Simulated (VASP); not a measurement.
Here is the system:

```
CELL_PARAMETERS angstrom
      0.00000     3.14422     3.14422
      3.14422     0.00000     3.14422
      3.14422     3.14422     0.00000
ATOMIC_POSITIONS crystal
  Ba 0.00000 0.00000 0.00000
  F  0.25000 0.25000 0.25000
  F  0.75000 0.75000 0.75000
```

These are PBE GGA, VASP's PBE PAW potentials (set 64) (plane waves; VASP) values and carry that method's errors. Run with 600 eV cut-off, 6×6×6 Γ-centred mesh, Gaussian smearing of 0.050 eV, potentials Ba_sv F.

Energy and stress use the plane-wave basis of the starting cell.

### Question
The ions, cell shape and volume at an external pressure of 10.0 GPa are relaxed. What does this cell relax into?

### Answer

```
CELL_PARAMETERS angstrom
      0.00000     3.00237     3.00237
      3.00237     0.00000     3.00237
      3.00237     3.00237     0.00000
ATOMIC_POSITIONS crystal
  Ba 0.00000 0.00000 0.00000
  F  0.25000 0.25000 0.25000
  F  0.75000 0.75000 0.75000
```
Space group Fm-3m (225), at a tolerance of 0.03 Å.

### Question
How do energy and volume change from the first to the last step?

### Answer
The energy (σ→0) changes by +70.7 meV/atom and the volume by -12.9 %, in 3 ionic steps.

| step | E(σ→0) (eV) | max force (eV/Å) | pressure (GPa) | volume (Å³) |
|---|---|---|---|---|
| 1 | -17.1331 | 0.000 | -0.22 | 62.17 |
| 2 | -16.6659 | 0.000 | 16.63 | 51.02 |
| 3 | -16.9210 | 0.000 | 9.98 | 54.13 |

The compound is BaF2 in the fluorite structure. This run relaxes it under an external pressure of 10 GPa. Symmetry was kept, so distortions that lower it aren't found. Fluorite is not the stable phase of BaF2 at this pressure: it gives way to the denser cotunnite type at lower pressure, so the relaxed cell is a metastable one.
